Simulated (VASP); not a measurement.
Calculation: PBE GGA, VASP's PBE PAW potentials (set 64) (plane waves; VASP).

VASP ran on this input.

**POSCAR**
```
Eu
1
   -2.3038480000     2.3327270000     2.2377590000
    2.3038480000    -2.3327270000     2.2377590000
    2.3038480000     2.3327270000    -2.2377590000
Eu
1
Direct
  0.0000000000   0.0000000000   0.0000000000
```

File KPOINTS:
```
Automatic mesh
0
Gamma
10 10 10
0 0 0
```

INCAR:
```
ALGO = Normal
EDIFF = 1E-6
ENCUT = 400
GGA = PE
ISIF = 2
ISMEAR = 1
ISYM = -1
LASPH = .TRUE.
LCHARG = .FALSE.
LMAXMIX = 6
LREAL = .FALSE.
LWAVE = .FALSE.
NELM = 100
PREC = Accurate
SIGMA = 0.1
SYSTEM = Eu
```

POTCAR, in this order: Eu_2 (PBE.64 set). Program: vasp_std.

The run wrote:

**OUTCAR**
```
 ion  position               nearest neighbor table
   1  0.000  0.000  0.000-
 Subroutine IBZKPT returns following result:
 Found   1000 irreducible k-points:

 Following reciprocal coordinates:
            Coordinates               Weight
  0.000000  0.000000  0.000000      1.000000
  0.100000 -0.000000  0.000000      1.000000
  0.200000 -0.000000  0.000000      1.000000
  0.300000  0.000000 -0.000000      1.000000
  0.400000  0.000000 -0.000000      1.000000
  0.500000  0.000000  0.000000      1.000000
 -0.400000 -0.000000  0.000000      1.000000
 -0.300000 -0.000000  0.000000      1.000000
 -0.200000  0.000000 -0.000000      1.000000
 -0.100000  0.000000 -0.000000      1.000000
 -0.000000  0.100000  0.000000      1.000000
  0.100000  0.100000  0.000000      1.000000
  0.200000  0.100000  0.000000      1.000000
  0.300000  0.100000 -0.000000      1.000000
  0.400000  0.100000 -0.000000      1.000000
  0.500000  0.100000  0.000000      1.000000
 -0.400000  0.100000  0.000000      1.000000
 -0.300000  0.100000  0.000000      1.000000
...
```

OSZICAR:
```
       N       E                     dE             d eps       ncg     rms          rms(c)
DAV:   1     0.646927828241E+01    0.64693E+01   -0.34348E+03 17048   0.664E+02
DAV:   2    -0.172954350461E+01   -0.81988E+01   -0.80646E+01 24856   0.947E+01
DAV:   3    -0.182748702127E+01   -0.97944E-01   -0.94781E-01 19776   0.723E+00
DAV:   4    -0.182931612796E+01   -0.18291E-02   -0.18283E-02 27912   0.139E+00
DAV:   5    -0.182931914645E+01   -0.30185E-05   -0.30185E-05 20032   0.391E-02    0.640E+00
DAV:   6    -0.184081333791E+01   -0.11494E-01   -0.14917E-03 26784   0.400E-01    0.382E+00
DAV:   7    -0.184724893728E+01   -0.64356E-02   -0.36706E-03 24840   0.599E-01    0.559E-02
DAV:   8    -0.184728388912E+01   -0.34952E-04   -0.11332E-04 27208   0.891E-02    0.145E-02
DAV:   9    -0.184729024466E+01   -0.63555E-05   -0.71724E-06 24920   0.214E-02    0.538E-03
DAV:  10    -0.184729002345E+01    0.22122E-06   -0.15570E-06 21848   0.987E-03
   1 F= -.18472900E+01 E0= -.18472058E+01  d E =-.252562E-03
```

### OUTCAR
```
------------------------ aborting loop because EDIFF is reached ----------------------------------------
  FORCE on cell =-STRESS in cart. coord.  units (eV):
  Direction    XX          YY          ZZ          XY          YZ          ZX
  --------------------------------------------------------------------------------------
  Total       -0.2965967     -0.3100352     -0.2349716      0.0000002     -0.0000003     -0.0000025
  in kB       -9.8783844    -10.3259630     -7.8259106      0.0000054     -0.0000097     -0.0000833
  external PRESSURE =      -9.3434193 kB  Pullay stress =       0.0000000 kB
  volume of cell :       48.11
      direct lattice vectors                 reciprocal lattice vectors
    -2.303848000  2.332727000  2.237759000     0.000000000  0.214341412  0.223437823
     2.303848000 -2.332727000  2.237759000     0.217028207  0.000000000  0.223437823
     2.303848000  2.332727000 -2.237759000     0.217028207  0.214341412  0.000000000
 POSITION                                       TOTAL-FORCE (eV/Angst)
 -----------------------------------------------------------------------------------
      0.00000      0.00000      0.00000        -0.000000     -0.000000      0.000000
 -----------------------------------------------------------------------------------
    total drift:                               -0.000000     -0.000000      0.000000
  FREE ENERGIE OF THE ION-ELECTRON SYSTEM (eV)
  ---------------------------------------------------
  free  energy   TOTEN  =        -1.8472900234 eV

  energy  without entropy=       -1.8470374614  energy(sigma->0) =       -1.84720584
```
(Selected blocks of OUTCAR.)

The 4f electrons are frozen in the core of the lanthanide potential, so the 4f levels and their magnetism are missing.

The crystal is Eu metal in a bcc structure strained to an orthorhombic cell (Immm). The cell was not relaxed at this level. The run is one of a series of settings (ISYM = -1 against the base run), some of them coarse on purpose.
